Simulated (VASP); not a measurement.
VASP runs on Sn (beta) share one base input (PBE GGA, plane waves, VASP's PBE PAW potentials (set 64)) and change the settings named in each case.

File KPOINTS:
```
K-points
0
Gamma
 12 12 12
0 0 0
```

File POSCAR:
```
Sn
1
   -2.9993000000     2.8296000000     1.5522980000
    2.9993000000    -2.8296000000     1.5522980000
    2.9993000000     2.8296000000    -1.5522980000
Sn
2
Direct
  0.2500000000   0.7500000000   0.5000000000
 -0.0000000000   0.0092900000   0.0092900000
```

**INCAR**
```
ALGO = Normal
EDIFF = 1E-6
ENCUT = 400
GGA = PE
ISIF = 2
ISMEAR = 1
LASPH = .TRUE.
LCHARG = .FALSE.
LMAXMIX = 4
LREAL = .FALSE.
LWAVE = .FALSE.
NELM = 100
PREC = Accurate
SIGMA = 0.1
SYSTEM = Sn
```

POTCAR, in this order: Sn_d (PBE.64 set). Program: vasp_std.

```csv
change,E(σ→0) (eV/atom),largest force (eV/Å),plane waves
base run,-3.7611,0.214,975
PREC = Low,-3.7641,0.226,975
PREC = Normal,-3.7612,0.214,975
PREC = Single,-3.7614,0.210,975
ADDGRID = .TRUE.,-3.7611,0.214,975
LASPH = .FALSE.,-3.7611,0.214,975
LREAL = Auto,-3.7612,0.214,975
```
 Unless said otherwise, spin-orbit coupling is left out, though it shifts the bands of the heavy elements here.

Left out are runs that ran out of time, are held back, or changed the cell or the kind of run, fixed moments of cells without a moment, rows past the twelfth, gaps on odd meshes, pressures of charged cells and columns that move by less than the noise.

The crystal is a distorted form of beta tin: the tetragonal cell is strained to an orthorhombic one, and one atom is shifted off its ideal site. This is why forces act on the atoms, which would vanish by symmetry in undistorted beta tin.
